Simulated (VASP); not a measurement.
Given:

```xyz
3
Lattice="-1.5526 1.5526 3.8282 1.5526 -1.5526 3.8282 1.5526 1.5526 -3.8282" Properties=species:S:1:pos:R:3 pbc="T T T"
Si     0.0000     0.0000     5.0993
Si     0.0000     0.0000     2.5571
Mo     0.0000     0.0000     0.0000
```

Computed with PBEsol GGA, VASP's PBE PAW potentials (set 64) (plane waves; VASP 6.6.1). Settings: 500 eV cut-off, 14×14×14 Γ-centred mesh, first-order Methfessel-Paxton smearing of 0.10 eV, potentials Si Mo_sv.

Energy and stress use the plane-wave basis of the starting cell.

Task: The ions, cell shape and volume at an external pressure of 30.0 GPa are relaxed. What does this cell relax into?

Result: 
```xyz
3
Lattice="-1.5349 1.5349 3.7938 1.5349 -1.5349 3.7938 1.5349 1.5349 -3.7938" Properties=species:S:1:pos:R:3 pbc="T T T"
Si     0.0000     0.0000     5.0555
Si     0.0000     0.0000     2.5321
Mo     0.0000     0.0000     0.0000
```
Space group I4/mmm (139), at a tolerance of 0.03 Å.

Task: How do energy and volume change from the first to the last step?

Result: The energy (σ→0) changes by +60.2 meV/atom and the volume by -3.1 %, in 7 ionic steps.

The compound is MoSi2 in the MoSi2 type structure. This run relaxes it under an external pressure of 30 GPa. Symmetry was kept, so distortions that lower it aren't found.
